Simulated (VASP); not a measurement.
# Mn in VASP: further runs

Mn is run at these levels: PBE; tasks: single point.

Everything below comes from runs of VASP 6.6.1. Logs are shortened: lines on timing, memory, paths and dates and some standing lists are left out, and cuts for length are marked.

## (1) The cell of the first run

The cell holds a slab with vacuum, 2 atoms: a = 5.080 Å, b = 3.592 Å, c = 14.000 Å, α = 90.00°, β = 90.00°, γ = 45.00°.

## (2) Single point, PBE, collinear spin, antiferromagnetic start

Contents of INCAR:

```
SYSTEM = Mn
PREC = Accurate
ENCUT = 520
EDIFF = 1E-6
ISMEAR = -1
SIGMA = 0.1
LREAL = .FALSE.
LASPH = .TRUE.
NELM = 150
ALGO = Normal
ISIF = 2
LWAVE = .FALSE.
LCHARG = .FALSE.
ISPIN = 2
MAGMOM = 3.5 -3.5
LORBIT = 11
LMAXMIX = 4
GGA = PE
NBANDS = 24
```

Contents of KPOINTS:

```
regular mesh
0
G
  7 14 1
  0 0 0
```

Contents of POSCAR:

```
Mn
1.0
    5.0800000000      0.0000000000      0.0000000000
    2.5400000000      2.5400000000      0.0000000000
    0.0000000000      0.0000000000     14.0000000000
Mn
2
Direct
    0.0000000000      0.0000000000      0.5000000000
    0.5000000000      0.0000000000      0.5000000000
```

Potentials or basis: VASP PAW PBE potentials, release 64 (Mn_pv).

Launch:

```
cat potpaw_PBE.64/Mn_pv/POTCAR > POTCAR
mpirun -np 1 vasp_std > vasp.out
```

OUTCAR:

```text
SYSTEM = Mn
   PREC = Accurate
   ENCUT = 520
   EDIFF = 1E-6
   ISMEAR = -1
   LREAL = .FALSE.
   LASPH = .TRUE.
   NELM = 150
   ISIF = 2
   ISPIN = 2
   LORBIT = 11
   GGA = PE

 ion  position               nearest neighbor table
   1  0.000  0.000  0.500-   2 2.54   2 2.54   2 2.54   2 2.54
   2  0.500  0.000  0.500-   1 2.54   1 2.54   1 2.54   1 2.54

  LATTYP: Found a simple tetragonal cell.
 ALAT       =     3.5921024484
 C/A-ratio  =     3.8974389514

  Lattice vectors:

 A1 = (   2.5400000000,  -2.5400000000,   0.0000000000)
 A2 = (   2.5400000000,   2.5400000000,   0.0000000000)
 A3 = (   0.0000000000,   0.0000000000,  14.0000000000)

Analysis of symmetry for initial positions (statically):
=====================================================================
 Subroutine PRICEL returns following result:

  LATTYP: Found a simple tetragonal cell.
 ALAT       =     2.5400000000
 C/A-ratio  =     5.5118110236

  Lattice vectors:

 A1 = (   0.0000000000,  -2.5400000000,   0.0000000000)
 A2 = (   2.5400000000,   0.0000000000,   0.0000000000)
 A3 = (   0.0000000000,   0.0000000000,  14.0000000000)

   2 primitive cells build up your supercell.

 Routine SETGRP: Setting up the symmetry group for a
 simple tetragonal supercell.

 Subroutine GETGRP returns: Found 16 space group operations
 (whereof 16 operations were pure point group operations)
 out of a pool of 16 trial point group operations.

The static configuration has the point symmetry D_4h.

Analysis of symmetry for dynamics (positions and initial velocities):
=====================================================================
 Subroutine PRICEL returns following result:

  LATTYP: Found a simple tetragonal cell.
 ALAT       =     2.5400000000
 C/A-ratio  =     5.5118110236

  Lattice vectors:

 A1 = (   0.0000000000,  -2.5400000000,   0.0000000000)
 A2 = (   2.5400000000,   0.0000000000,   0.0000000000)
 A3 = (   0.0000000000,   0.0000000000,  14.0000000000)

   2 primitive cells build up your supercell.

 Routine SETGRP: Setting up the symmetry group for a
 simple tetragonal supercell.

 Subroutine GETGRP returns: Found 16 space group operations
 (whereof 16 operations were pure point group operations)
 out of a pool of 16 trial point group operations.

The dynamic configuration has the point symmetry D_4h.

Analysis of structural, dynamic, and magnetic symmetry:
=====================================================================
 Subroutine PRICEL returns following result:

  LATTYP: Found a simple tetragonal cell.
 ALAT       =     2.5400000000
 C/A-ratio  =     5.5118110236

  Lattice vectors:

 A1 = (   0.0000000000,  -2.5400000000,   0.0000000000)
 A2 = (   2.5400000000,   0.0000000000,   0.0000000000)
 A3 = (   0.0000000000,   0.0000000000,  14.0000000000)

   2 primitive cells build up your supercell.

 Routine SETGRP: Setting up the symmetry group for a
 simple tetragonal supercell.

 Subroutine GETGRP returns: Found 16 space group operations
 (whereof 16 operations were pure point group operations)
 out of a pool of 16 trial point group operations.

The overall configuration has the point symmetry D_4h.

 Subroutine INISYM returns: Found 16 space group operations
 (whereof 16 operations are pure point group operations),
 and found     2 'primitive' translations

----------------------------------------------------------------------------------------

                                     Primitive cell

  volume of cell :      90.3224

  direct lattice vectors                    reciprocal lattice vectors
     0.000000000 -2.540000000  0.000000000     0.000000000 -0.393700787  0.000000000
     2.540000000  0.000000000  0.000000000     0.393700787  0.000000000  0.000000000
     0.000000000  0.000000000 14.000000000     0.000000000  0.000000000  0.071428571

  length of vectors
     2.540000000  2.540000000 14.000000000     0.393700787  0.393700787  0.071428571

  position of ions in fractional coordinates (direct lattice)
     0.000000000  0.000000000  0.500000000

  ion indices of the primitive-cell ions
   primitive index   ion index
                 1           1

----------------------------------------------------------------------------------------

 KPOINTS: regular mesh

Automatic generation of k-mesh.
 Grid dimensions read from file:
 generate k-points for:    7   14    1

 Generating k-lattice:

  Cartesian coordinates                     Fractional coordinates (reciprocal lattice)
     0.028121485 -0.028121485  0.000000000     0.142857143  0.000000000  0.000000000
     0.000000000  0.028121485  0.000000000     0.000000000  0.071428571  0.000000000
     0.000000000  0.000000000  0.071428571     0.000000000  0.000000000  1.000000000

  Length of vectors
     0.039769785  0.028121485  0.071428571

  Shift w.r.t. Gamma in fractional coordinates (k-lattice)
     0.000000000  0.000000000  0.000000000

 Subroutine IBZKPT returns following result:
 ===========================================

 Found     20 irreducible k-points:

 Following reciprocal coordinates:
            Coordinates               Weight
  0.000000  0.000000  0.000000      1.000000
  0.142857  0.000000  0.000000      4.000000
  0.285714  0.000000  0.000000      4.000000
  0.428571  0.000000  0.000000      4.000000
  0.000000  0.071429  0.000000      4.000000
  0.285714  0.071429  0.000000      8.000000
[... 12 lines left out ...]
  0.000000  0.428571  0.000000      4.000000
  0.000000  0.500000  0.000000      1.000000
   k-points           NKPTS =     20   k-points in BZ     NKDIM =     20   number of bands    NBANDS=     24
   number of dos      NEDOS =    301   number of ions     NIONS =      2
   total plane-waves  NPLWV = 120960
   dimension x,y,z NGX =    40 NGY =   28 NGZ =  108
   dimension x,y,z NGXF=    80 NGYF=   56 NGZF=  216
   ions per type =               2
   NGX,Y,Z   is equivalent  to a cutoff of  13.09, 12.96, 12.82 a.u.
   NGXF,Y,Z  is equivalent  to a cutoff of  26.18, 25.92, 25.65 a.u.
 SYSTEM =  Mn
   PREC   = accura    normal or accurate (medium, high low for compatibility)
   ISTART =      0    job   : 0-new  1-cont  2-samecut
   ICHARG =      2    charge: 1-file 2-atom 10-const
   ISPIN  =      2    spin polarized calculation?
   LNONCOLLINEAR =      F non collinear calculations
   LSORBIT =      F    spin-orbit coupling
   LASPH  =      T    aspherical Exc in radial PAW
   ENCUT  =  520.0 eV  38.22 Ry    6.18 a.u.   9.45  6.68 26.03*2*pi/ulx,y,z
   NELM   =    150;   NELMIN=  2; NELMDL= -5     # of ELM steps
   EDIFF  = 0.1E-05   stopping-criterion for ELM
   LREAL  =      F    real-space projection
   EDIFFG = 0.1E-04   stopping-criterion for IOM
   NSW    =      0    number of steps for IOM
   IBRION =     -1    ionic relax: 0-MD 1-quasi-New 2-CG
   NFREE  =      0    steps in history (QN), initial steepest desc. (CG)
   ISIF   =      2    stress and relaxation
   ISYM   =      2    0-nonsym 1-usesym 2-fastsym
   POTIM  = 0.5000    time-step for ionic-motion
   TEBEG  =    0.0;   TEEND  =   0.0 temperature during run
   PSTRESS=    0.0 pullay stress
   NELECT =      26.0000    total number of electrons
   NUPDOWN=      -1.0000    fix difference up-down
   EMIN   =  10.00;   EMAX   =-10.00  energy-range for DOS
   EFERMI =   0.00;   METHOD = LEGACY
   ISMEAR =    -1;   SIGMA  =   0.10  broadening in eV -4-tet -1-fermi 0-gaus
   EFERMI_NEDOS =   21; number of points for ismear=-14 and -15
   IALGO  =     38    algorithm
   IMIX   =      4    mixing-type and parameters
     AMIX     =   0.40;   BMIX     =  1.00
     AMIX_MAG =   1.60;   BMIX_MAG =  1.00
  volume/ion in A,a.u.               =      90.32       609.53
  Fermi-wavevector in a.u.,A,eV,Ry     =   0.857941  1.621274 10.014743  0.736063
  Thomas-Fermi vector in A             =   1.975071
   LORBIT       =     11    0 simple, 1 ext, 2 COOP (PROOUT), +10 PAW based schemes
   GGA     = PE    functional components
   LHFCALC =     F    Hartree Fock is set to
   AEXX    =    0.0000 exact exchange contribution
   IVDW    =     0    specifies the selected vdW correction
   LEPSILON=     F    determine dielectric tensor
   LRPA    =     F    only Hartree local field effects (RPA)
 spin polarized calculation
  energy-cutoff  :      520.00
  volume of cell :      180.64
 maximum number of plane-waves:      4892
 NGX is ok and might be reduce to    40
   NGX = 19   NGY = 13   NGZ = 53

 number of electron      25.9999995 magnetization      -0.0000000

 number of electron      25.9999995 magnetization       0.0000000

 Free energy of the ion-electron system (eV)
  ---------------------------------------------------
  ext. energy  EPLUGINS =         0.00000000
  ---------------------------------------------------
  free energy    TOTEN  =       -14.46857189 eV

  energy without entropy =      -14.32668599  energy(sigma->0) =      -14.39762894

 E-fermi :  -2.1464     XC(G=0):  -3.3141

 val. band max:       -2.1493752814   @ k =  -0.4286   0.0714   0.0000
 cond. band min:      -2.1461835086   @ k =   0.0000   0.1429   0.0000
 fundamental gap:      0.0031917728
 Fermi energy:        -2.1464341129

 spin component 1

 k-point     1 :       0.0000    0.0000    0.0000
  band No.  band energies     occupation
      1     -52.5894      1.00000
      2     -52.2770      1.00000
      3     -52.2770      1.00000
      4     -48.6224      1.00000
      5     -48.6224      1.00000
      6     -48.5155      1.00000
[... 16 lines left out ...]
     23       3.9533      0.00000
     24       6.0111      0.00000

 k-point     2 :       0.1429    0.0000    0.0000
  band No.  band energies     occupation
      1     -52.5893      1.00000
      2     -52.2772      1.00000
      3     -52.2761      1.00000
      4     -48.6250      1.00000
      5     -48.6236      1.00000
      6     -48.5155      1.00000
[... 16 lines left out ...]
     23       4.5763      0.00000
     24       6.2691      0.00000
[... 457 lines left out ...]
     23       5.6899      0.00000
     24       5.8205      0.00000

 k-point    20 :       0.0000    0.5000    0.0000
  band No.  band energies     occupation
      1     -52.5884      1.00000
      2     -52.2846      1.00000
      3     -52.2846      1.00000
      4     -48.6260      1.00000
      5     -48.6260      1.00000
      6     -48.5148      1.00000
[... 16 lines left out ...]
     23       5.7314      0.00000
     24       5.7314      0.00000
 Fermi energy:        -2.1464341129

 spin component 2

 k-point     1 :       0.0000    0.0000    0.0000
  band No.  band energies     occupation
      1     -52.5894      1.00000
      2     -52.2770      1.00000
      3     -52.2770      1.00000
      4     -48.6224      1.00000
      5     -48.6224      1.00000
      6     -48.5155      1.00000
[... 16 lines left out ...]
     23       3.9533      0.00000
     24       6.0111      0.00000

 k-point     2 :       0.1429    0.0000    0.0000
  band No.  band energies     occupation
      1     -52.5893      1.00000
      2     -52.2772      1.00000
      3     -52.2761      1.00000
      4     -48.6250      1.00000
      5     -48.6236      1.00000
      6     -48.5155      1.00000
[... 16 lines left out ...]
     23       4.5763      0.00000
     24       6.2691      0.00000
[... 457 lines left out ...]
     23       5.6899      0.00000
     24       5.8205      0.00000

 k-point    20 :       0.0000    0.5000    0.0000
  band No.  band energies     occupation
      1     -52.5884      1.00000
      2     -52.2846      1.00000
      3     -52.2846      1.00000
      4     -48.6260      1.00000
      5     -48.6260      1.00000
      6     -48.5148      1.00000
[... 16 lines left out ...]
     23       5.7314      0.00000
     24       5.7314      0.00000

------------------------ aborting loop because EDIFF is reached ----------------------------------------

  FORCE on cell =-STRESS in cart. coord.  units (eV):
  Direction    XX          YY          ZZ          XY          YZ          ZX
  --------------------------------------------------------------------------------------
  -------------------------------------------------------------------------------------
  Total       -1.8986699     -1.8986699     -0.0109800      0.0000000     -0.0000000      0.0000000
  in kB      -16.8397093    -16.8397093     -0.0973843      0.0000000     -0.0000000      0.0000000
  external PRESSURE =     -11.2589343 kB  Pullay stress =       0.0000000 kB

 VOLUME and BASIS-vectors are now :
 -----------------------------------------------------------------------------
  energy-cutoff  :      520.00
  volume of cell :      180.64
      direct lattice vectors                 reciprocal lattice vectors
     5.080000000  0.000000000  0.000000000     0.196850394 -0.196850394  0.000000000
     2.540000000  2.540000000  0.000000000     0.000000000  0.393700787  0.000000000
     0.000000000  0.000000000 14.000000000     0.000000000  0.000000000  0.071428571

 POSITION                                       TOTAL-FORCE (eV/Angst)
 -----------------------------------------------------------------------------------
      0.00000      0.00000      7.00000         0.000000     -0.000000      0.000000
      2.54000      0.00000      7.00000        -0.000000      0.000000      0.000000
 -----------------------------------------------------------------------------------
    total drift:                               -0.000000      0.000000      0.000000

  FREE ENERGIE OF THE ION-ELECTRON SYSTEM (eV)
  ---------------------------------------------------
  free  energy   TOTEN  =       -14.4685718864 eV

  energy  without entropy=      -14.3266859865  energy(sigma->0) =      -14.39762894

 total charge

# of ion       s       p       d       tot
------------------------------------------
    1        0.386   6.149   4.937  11.472
    2        0.386   6.149   4.937  11.472
--------------------------------------------------
tot          0.772  12.297   9.875  22.943

 magnetization (x)

# of ion       s       p       d       tot
------------------------------------------
    1        0.087   0.023   3.531   3.641
    2       -0.087  -0.023  -3.531  -3.641
--------------------------------------------------
tot          0.000   0.000   0.000   0.000
```

Wall time 2.7 min (1 thread of AMD EPYC 9R45 (Zen 5), shared host); peak memory 0.43 GiB.

Results:

```
Free energy                                           : -14.4686 eV
Band gap on the k mesh                                : zero (filled and empty bands overlap)
Net moment                                            : 0.00 μB per cell
Site moments                                          : Mn +3.64, -3.64 μB
Valence electrons inside the program's atomic spheres : Mn 11.47
```

## (3) Single point, PBE, collinear spin, antiferromagnetic start

Contents of INCAR:

```
PREC = Accurate
ENCUT = 520
EDIFF = 1E-7
ISMEAR = -1
SIGMA = 0.1
LREAL = F
LASPH = T
NELM = 150
ALGO = Normal
ISIF = 2
LWAVE = F
LCHARG = F
ISPIN = 2
MAGMOM = 3.6 -3.6
LORBIT = 11
LMAXMIX = 4
GGA = PE
NBANDS = 24
```

Contents of KPOINTS:

```
regular mesh
0
Gamma
  14 7 1
```

Contents of POSCAR:

```
Mn
1.0
    2.5400000000      0.0000000000      0.0000000000
    0.0000000000      5.0800000000      0.0000000000
    0.0000000000      0.0000000000     14.0000000000
Mn
2
Direct
    0.0000000000      0.0000000000      0.5000000000
    0.0000000000      0.5000000000      0.5000000000
```

Potentials or basis: VASP PAW PBE potentials, release 64 (Mn_pv).

Launch:

```
cat potpaw_PBE.64/Mn_pv/POTCAR > POTCAR
mpirun -np 1 vasp_std > vasp.out
```

OUTCAR:

```text
PREC = Accurate
   ENCUT = 520
   EDIFF = 1E-7
   ISMEAR = -1
   LREAL = F
   LASPH = T
   NELM = 150
   ISIF = 2
   ISPIN = 2
   LORBIT = 11
   GGA = PE

 ion  position               nearest neighbor table
   1  0.000  0.000  0.500-   2 2.54   2 2.54
   2  0.000  0.500  0.500-   1 2.54   1 2.54

  LATTYP: Found a simple orthorhombic cell.
 ALAT       =     2.5400000000
 B/A-ratio  =     2.0000000000
 C/A-ratio  =     5.5118110236

  Lattice vectors:

 A1 = (   2.5400000000,   0.0000000000,   0.0000000000)
 A2 = (   0.0000000000,   5.0800000000,   0.0000000000)
 A3 = (   0.0000000000,   0.0000000000,  14.0000000000)

Analysis of symmetry for initial positions (statically):
=====================================================================
 Subroutine PRICEL returns following result:

  LATTYP: Found a simple tetragonal cell.
[... 877 lines left out ...]
      1     -52.3070      1.00000
      2     -51.9394      1.00000
      3     -51.5670      1.00000
      4     -48.2838      1.00000
      5     -48.1592      1.00000
      6     -47.9383      1.00000
[... 637 lines left out ...]
     23       7.3397      0.00000
     24       7.4582      0.00000

 [... further k-points ...]

------------------------ aborting loop because EDIFF is reached ----------------------------------------

  FORCE on cell =-STRESS in cart. coord.  units (eV):
  Direction    XX          YY          ZZ          XY          YZ          ZX
  --------------------------------------------------------------------------------------
  -------------------------------------------------------------------------------------
  Total        0.0569258     -2.4566097     -0.0126808      0.0000000      0.0000000      0.0000000
  in kB        0.5048872    -21.7881963     -0.1124691      0.0000000      0.0000000      0.0000000
  external PRESSURE =      -7.1319261 kB  Pullay stress =       0.0000000 kB

 VOLUME and BASIS-vectors are now :
 -----------------------------------------------------------------------------
  energy-cutoff  :      520.00
  volume of cell :      180.64
      direct lattice vectors                 reciprocal lattice vectors
     2.540000000  0.000000000  0.000000000     0.393700787  0.000000000  0.000000000
     0.000000000  5.080000000  0.000000000     0.000000000  0.196850394  0.000000000
     0.000000000  0.000000000 14.000000000     0.000000000  0.000000000  0.071428571

 POSITION                                       TOTAL-FORCE (eV/Angst)
 -----------------------------------------------------------------------------------
      0.00000      0.00000      7.00000         0.000000      0.000000      0.000000
      0.00000      2.54000      7.00000         0.000000      0.000000      0.000000
 -----------------------------------------------------------------------------------
    total drift:                               -0.000000     -0.000000      0.000000

  FREE ENERGIE OF THE ION-ELECTRON SYSTEM (eV)
  ---------------------------------------------------
  free  energy   TOTEN  =       -14.2691108977 eV

  energy  without entropy=      -14.1591479352  energy(sigma->0) =      -14.21412942

 total charge

# of ion       s       p       d       tot
------------------------------------------
    1        0.368   6.151   4.973  11.491
    2        0.368   6.151   4.973  11.491
--------------------------------------------------
tot          0.736  12.301   9.945  22.982

 magnetization (x)

# of ion       s       p       d       tot
------------------------------------------
    1        0.062   0.051   3.547   3.659
    2       -0.062  -0.051  -3.547  -3.659
--------------------------------------------------
tot          0.000   0.000   0.000   0.000
```

Run time: 3.4 min. Hardware: 1 thread of AMD EPYC 9R45 (Zen 5), shared host; peak memory 0.42 GiB.

Results:

- Free energy: -14.2691 eV
- Band gap on the k mesh: zero (filled and empty bands overlap)
- Net moment: 0.00 μB per cell
- Site moments: Mn +3.66, -3.66 μB
- Valence electrons inside the program's atomic spheres: Mn 11.49
